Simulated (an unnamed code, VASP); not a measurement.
**Two plane-wave programs on RbRe**

```
Rb Re
1.0
     4.64648    0.00000    0.00000
     0.00000    4.64648    0.00000
     0.00000    0.00000    4.64648
Rb Re
1 1
Direct
  0.50000 0.50000 0.50000
  0.00000 0.00000 0.00000
```

Alike in both runs: task relaxation of cell and atoms; functional PBE; k mesh 4 × 4 × 4; occupations gaussian, width 0.1 eV; no spin polarisation.

|  | VASP | unnamed code |
| --- | --- | --- |
| version | VASP 6.6.1 | unnamed code |
| potentials or method | VASP PAW PBE potentials, release 64 (Rb_sv, Re) | scalar-relativistic, plane waves, PAW |
| plane-wave cutoff (eV) | 600 | 420 |
| valence electrons in the cell | 16 | 24 |

```csv
,VASP,unnamed code,unnamed code less VASP
"gap on the k mesh at the Fermi level, each at its own relaxed structure (eV)",none,none,-
relaxed volume (Å³/atom),26.19,25.79,-0.392
relaxed cell length with the largest relative difference (Å),3.741,3.723,-0.0188
energy change over the relaxation (meV/atom),-537,-544,-7.1
```

A gap of «none» marks a metal or a gap that the smearing closes. The two sets of potentials don't hold the same shells in valence.

Caveats: the volume moved by over 15 % (VASP). The runs have no spin-orbit coupling, so splittings on Re are missing.

Run times:

|  | VASP | unnamed code |
| --- | --- | --- |
| wall time | not given | 7.9 s |
| run on | 1 core | 1 thread |
| processor | Intel Xeon Platinum 8375C (Ice Lake) | Arm Neoverse V1 |
| launch command | `mpirun -np 1 vasp_std > vasp.out` | `dft run input.yaml --threads 1 --pin off --max-ram 2048MiB --backend cpu --events-out ev --progress --plain --runs-dir out` |

Each run was timed once on a host shared with other jobs, which can slow it. The unnamed code's time covers its whole relaxation, of 7 steps. The unnamed code was a development build. These times show the scale of the cost.
